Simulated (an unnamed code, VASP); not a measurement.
**IrSeS in VASP and in the unnamed code**

```
Ir S Se
1.0
     3.27993    0.00000    0.00000
    -1.63996    2.84050    0.00000
     0.00000    0.00000   32.00000
Ir S Se
1 1 1
Direct
  0.00000 0.00000 0.50000
  0.33333 0.66667 0.54811
  0.33333 0.66667 0.45189
```

The cell was built by a generator and needn't be a form met in nature.

Alike in both runs: task single point; functional PBE; dispersion D3(BJ); k mesh 6 × 6 × 1; occupations gaussian, width 0.1 eV; collinear spin.

```csv
,VASP,unnamed code
version,VASP 6.6.1,unnamed code
potentials or method,"VASP PAW PBE potentials, release 64 (Ir, S, Se)","scalar-relativistic, plane waves, PAW"
plane-wave cutoff (eV),520,420
valence electrons in the cell,21,39
```

|  | VASP | unnamed code | unnamed code less VASP |
| --- | --- | --- | --- |
| gap on the k mesh at the Fermi level (eV) | none | none | - |
| rms of the force components (eV/Å) | 0.527 | 0.504 | -0.0235 |
| net moment per atom (μB) | 0.00 | 0.00 | 0.000 |
| work function, face that differs most (eV) | 4.99 | 5.01 | +0.025 |

Atom by atom the forces differ by 0.028 eV/Å (rms over components). A gap of «none» marks a metal or a gap that the smearing closes. The functional is the same, so the differences come from potentials, cutoffs and numerics. The two sets of potentials don't hold the same shells in valence. The unnamed code warned: «seeded_moment_not_kept».

Caveats: the k mesh is coarse (spacing up to 0.37 Å⁻¹), so the values aren't converged. The runs have no spin-orbit coupling, so splittings on Ir are missing.

Run times:

|  | VASP | unnamed code |
| --- | --- | --- |
| wall time | not given | 64 s |
| run on | 1 core | 1 thread |
| processor | Intel Xeon Platinum 8488C (Sapphire Rapids) | Intel Xeon at 2.5 GHz (Skylake/Cascade Lake) |
| launch command | `mpirun -np 1 vasp_std > vasp.out` | `dft run input.yaml --threads 1 --pin off --max-ram 3072MiB --backend cpu --events-out ev --progress --plain --runs-dir out` |

Each run was timed once on a shared host, so it is rough. A run may also have computed things that aren't shown. The unnamed code was a development build.
